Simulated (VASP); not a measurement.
Write the native input for VASP 6.6.1 that does the following.

- Task: single point
- Functional: PBEsol
- Potentials or basis: VASP PAW PBE potentials, release 64 (Si)
- Cutoff: 520 eV
- k mesh: 4 × 4 × 6
- Occupations: gaussian, width 0.1 eV
- Spin: no spin polarisation
- Dipole correction: no
- Further INCAR settings: ALGO = Normal; EDIFF = 1e-07; NBANDS = 16

The structure of Si lies in POSCAR:

```
Si
1.0
    2.2891512666     -3.9412558043      0.0000000000
    2.2891512666      3.9412558043      0.0000000000
    0.0000000000      0.0000000000      3.6393455258
Si
4
Direct
    0.1470862612      0.8529137388      0.1288313278
    0.6470862612      0.3529137388      0.3711686722
    0.8529137388      0.1470862612      0.8711686722
    0.3529137388      0.6470862612      0.6288313278
```

These files were run (other wordings do the same):

INCAR

```
SYSTEM = Si
PREC = Accurate
ENCUT = 520
EDIFF = 1E-7
ISMEAR = 0
SIGMA = 0.1
LREAL = .False.
LASPH = .True.
NELM = 100
ALGO = Normal
ISIF = 2
LWAVE = .False.
LCHARG = .False.
GGA = PS
NBANDS = 16
```

KPOINTS

```
regular mesh
0
Gamma
  4 4 6
  0 0 0
```

Potentials or basis: VASP PAW PBE potentials, release 64 (Si).

Command:

```sh
$ cat potpaw_PBE.64/Si/POTCAR > POTCAR
$ mpirun -np 1 vasp_std > vasp.out
```

Results of the run:

The pressure is 0.2 GPa. The largest force is 0.003 eV/Å and the band gap on the k mesh is zero (band 8 reaches 8.97 eV, above the bottom of band 9 at 6.89 eV).

Caveat: the k points lie up to 0.40 Å⁻¹ apart; the PAW data sets were made with another functional, which shifts forces and pressure a little.

It took 81 s on 1 thread of AMD EPYC 7R13, on a shared host, peak memory 0.15 GiB.
